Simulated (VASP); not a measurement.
Output of a VASP run:

File OSZICAR:
```
       N       E                     dE             d eps       ncg     rms          rms(c)
DAV:   1     0.799766148748E+02    0.79977E+02   -0.83280E+03  3190   0.133E+03
DAV:   2    -0.189742130892E+02   -0.98951E+02   -0.94970E+02  3619   0.316E+02
DAV:   3    -0.222646895409E+02   -0.32905E+01   -0.32307E+01  4151   0.516E+01
DAV:   4    -0.223119422421E+02   -0.47253E-01   -0.46694E-01  3674   0.552E+00
DAV:   5    -0.223126863693E+02   -0.74413E-03   -0.74654E-03  4134   0.572E-01    0.247E+01
DAV:   6    -0.189167018673E+02    0.33960E+01   -0.16481E+01  3484   0.319E+01    0.939E+00
DAV:   7    -0.188609669517E+02    0.55735E-01   -0.34079E-01  3532   0.523E+00    0.576E+00
DAV:   8    -0.188382377136E+02    0.22729E-01   -0.68196E-02  3443   0.251E+00    0.416E-01
DAV:   9    -0.188369144235E+02    0.13233E-02   -0.11707E-02  3652   0.697E-01    0.202E-01
DAV:  10    -0.188366928088E+02    0.22161E-03   -0.18991E-03  3593   0.394E-01    0.297E-02
DAV:  11    -0.188366763633E+02    0.16446E-04   -0.61110E-05  3773   0.858E-02    0.187E-02
DAV:  12    -0.188366714762E+02    0.48871E-05   -0.12048E-05  3732   0.361E-02    0.844E-03
DAV:  13    -0.188366714846E+02   -0.84219E-08   -0.41744E-07  3481   0.813E-03
   1 F= -.18836671E+02 E0= -.18836671E+02  d E =0.000000E+00
```

File OUTCAR:
```
------------------------ aborting loop because EDIFF is reached ----------------------------------------
  FORCE on cell =-STRESS in cart. coord.  units (eV):
  Direction    XX          YY          ZZ          XY          YZ          ZX
  --------------------------------------------------------------------------------------
  Total        0.0051108      0.0051108      0.0051108      0.0000000     -0.0000000      0.0000000
  in kB        0.3676208      0.3676208      0.3676208      0.0000000     -0.0000000      0.0000000
  external PRESSURE =       0.3676208 kB  Pullay stress =       0.0000000 kB
  volume of cell :       22.27
      direct lattice vectors                 reciprocal lattice vectors
     0.000000000  2.233180968  2.233180968    -0.223895872  0.223895872  0.223895872
     2.233180968  0.000000000  2.233180968     0.223895872 -0.223895872  0.223895872
     2.233180968  2.233180968  0.000000000     0.223895872  0.223895872 -0.223895872
  FREE ENERGIE OF THE ION-ELECTRON SYSTEM (eV)
  ---------------------------------------------------
  free  energy   TOTEN  =       -18.8366714846 eV

  energy  without entropy=      -18.8366714846  energy(sigma->0) =      -18.83667148

 total charge

# of ion       s       p       d       tot
------------------------------------------
    1        0.297   6.268   2.388   8.953
    2        0.865   1.584   0.000   2.449
--------------------------------------------------
tot          1.162   7.852   2.388  11.402
```
(Selected blocks of OUTCAR.)

### POSCAR
```
TaC
1
    0.0000000000     2.2331809684     2.2331809684
    2.2331809684     0.0000000000     2.2331809684
    2.2331809684     2.2331809684    -0.0000000000
Ta C
1 1
Direct
  0.0000000000   0.0000000000   0.0000000000
  0.5000000000   0.5000000000   0.5000000000
```

Q: Reconstruct the remaining input files.

A: Several could match; the one computed here: the input of the run itself, optB86b-vdW, plane waves, VASP's PBE PAW potentials (set 64).

### INCAR
```
SYSTEM = TaC
PREC = Accurate; ENCUT = 520; LREAL = F
LASPH = T
EDIFF = 1E-7; NELM = 100; ALGO = Normal
LMAXMIX = 6
ISMEAR = -5
GGA = MK; LUSE_VDW = T; AGGAC = 0.0
PARAM1 = 0.1234; PARAM2 = 1.0
ISIF = 2
LWAVE = F; LCHARG = T; LORBIT = 11
NEDOS = 601
```

File KPOINTS:
```
Automatic mesh
0
Gamma
16 16 16
0 0 0
```

POTCAR, in this order: Ta_pv C (PBE.64 set). Program: vasp_std.

For a metal the tetrahedron method with Blöchl corrections gives inexact stress and forces.

The compound is TaC in the rock salt structure. It was relaxed first. The electron count is odd and the run is not spin-polarised, which forces a metal.
